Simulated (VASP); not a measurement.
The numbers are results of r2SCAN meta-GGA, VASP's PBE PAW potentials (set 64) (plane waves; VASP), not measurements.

Input for VASP

KPOINTS:
```
kpoints
0
Gamma
5 5 5
0 0 0
```

File POSCAR:
```
WO3
1
    3.8062000000     0.0000000000     0.0000000000
    0.0000000000     3.8062000000     0.0000000000
    0.0000000000     0.0000000000     3.8062000000
W O
1 3
Direct
  0.0000000000   0.0000000000   0.0000000000
  0.0000000000   0.0000000000   0.5000000000
  0.5000000000   0.0000000000   0.0000000000
  0.0000000000   0.5000000000   0.0000000000
```

### INCAR
```
SYSTEM = WO3
PREC = Accurate; ENCUT = 520; LREAL = .FALSE.
LASPH = .TRUE.
EDIFF = 1E-6; NELM = 100; ALGO = Normal
LMAXMIX = 6; LMIXTAU = .TRUE.
ISMEAR = 0; SIGMA = 0.05
METAGGA = R2SCAN
IBRION = 2; NSW = 60; ISIF = 3
EDIFFG = -0.02
LWAVE = .FALSE.; LCHARG = .FALSE.
```

POTCAR, in this order: W_sv O (PBE.64 set). Program: vasp_std.

Q: What will the output report for the number of irreducible k-points (NKPTS), number of bands (NBANDS), largest plane-wave count, number of space-group operations, FFT grid (NGX, NGY, NGZ)?

A: 
```json
{
  "number of irreducible k-points (NKPTS)": "10",
  "number of bands (NBANDS)": "20",
  "largest_plane_wave_count": "1503",
  "number_of_space_group_operations": "48",
  "FFT grid (NGX, NGY, NGZ)": "28 × 28 × 28"
}
```

The structure comes from a computed database's WO3 entry (Pm-3m); how it stands against other phases isn't given here. This run relaxes it. Symmetry was kept, so distortions that lower it aren't found.
